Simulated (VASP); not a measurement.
These are PW91 GGA, VASP's PBE PAW potentials (set 64) (plane waves; VASP) values and carry that method's errors.

Input for VASP

File POSCAR:
```
BN
1.0
  0.0000000000   1.8314930000   1.8314930000
  1.8314930000   0.0000000000   1.8314930000
  1.8314930000   1.8314930000   0.0000000000
B N
1 1
direct
  0.0000000000   0.0000000000   0.0000000000
  0.7500000000   0.7500000000   0.7500000000
```

INCAR:
```
! general
SYSTEM = BN
PREC   = Accurate
ENCUT  = 400
LREAL  = .FALSE.
LASPH  = .TRUE.

! electronic loop
EDIFF  = 1E-6
NELM   = 100
ALGO   = Normal

! smearing
ISMEAR = 0
SIGMA  = 0.01

! functional
GGA    = 91

! ions
ISIF   = 2

! output
LWAVE  = .FALSE.
LCHARG = .FALSE.
```

### KPOINTS
```
Automatic mesh
0
Gamma
15 15 15
0 0 0
```

POTCAR, in this order: B N (PBE.64 set). Program: vasp_std.

The run wrote:

OSZICAR:
```
       N       E                     dE             d eps       ncg     rms          rms(c)
DAV:   1     0.164045024038E+00    0.16405E+00   -0.46488E+03  2104   0.812E+02
DAV:   2    -0.183446165469E+02   -0.18509E+02   -0.17690E+02  2664   0.126E+02
DAV:   3    -0.184477863884E+02   -0.10317E+00   -0.10317E+00  2224   0.121E+01
DAV:   4    -0.184478666292E+02   -0.80241E-04   -0.80241E-04  2584   0.290E-01
DAV:   5    -0.184478666628E+02   -0.33579E-07   -0.33579E-07  2104   0.431E-03    0.659E+00
DAV:   6    -0.175746378594E+02    0.87323E+00   -0.37090E+00  2120   0.133E+01    0.322E+00
DAV:   7    -0.175100215282E+02    0.64616E-01   -0.76981E-02  2512   0.270E+00    0.192E+00
DAV:   8    -0.174937993274E+02    0.16222E-01   -0.42873E-02  2240   0.179E+00    0.169E-01
DAV:   9    -0.174938760767E+02   -0.76749E-04   -0.60624E-04  1992   0.233E-01    0.768E-02
DAV:  10    -0.174939353563E+02   -0.59280E-04   -0.11088E-04  2728   0.104E-01    0.138E-02
DAV:  11    -0.174939390212E+02   -0.36648E-05   -0.79314E-06  2208   0.246E-02    0.790E-03
DAV:  12    -0.174939389570E+02    0.64169E-07   -0.16808E-06  1008   0.941E-03
   1 F= -.17493939E+02 E0= -.17493939E+02  d E =-.331071E-47
```

File OUTCAR:
```
------------------------ aborting loop because EDIFF is reached ----------------------------------------
  FORCE on cell =-STRESS in cart. coord.  units (eV):
  Direction    XX          YY          ZZ          XY          YZ          ZX
  --------------------------------------------------------------------------------------
  Total       -1.3095790     -1.3095790     -1.3095790      0.0000000      0.0000000     -0.0000000
  in kB     -170.7640708   -170.7640708   -170.7640708      0.0000000      0.0000000     -0.0000000
  external PRESSURE =    -170.7640708 kB  Pullay stress =       0.0000000 kB
  volume of cell :       12.29
      direct lattice vectors                 reciprocal lattice vectors
     0.000000000  1.831493000  1.831493000    -0.273001316  0.273001316  0.273001316
     1.831493000  0.000000000  1.831493000     0.273001316 -0.273001316  0.273001316
     1.831493000  1.831493000  0.000000000     0.273001316  0.273001316 -0.273001316
  FREE ENERGIE OF THE ION-ELECTRON SYSTEM (eV)
  ---------------------------------------------------
  free  energy   TOTEN  =       -17.4939389570 eV

  energy  without entropy=      -17.4939389570  energy(sigma->0) =      -17.49393896
```
(Selected blocks of OUTCAR.)

At this cut-off the stress carries a Pulay error, which pulls relaxed volumes low.

The structure is zincblende BN from a computed database's entry, with its cell then scaled to a stretched volume, which adds to the negative pressure; how it stands against other phases isn't given here. The cell was not relaxed at this level. The run is one of a series of settings (GGA = 91 against the base run), some of them coarse on purpose.
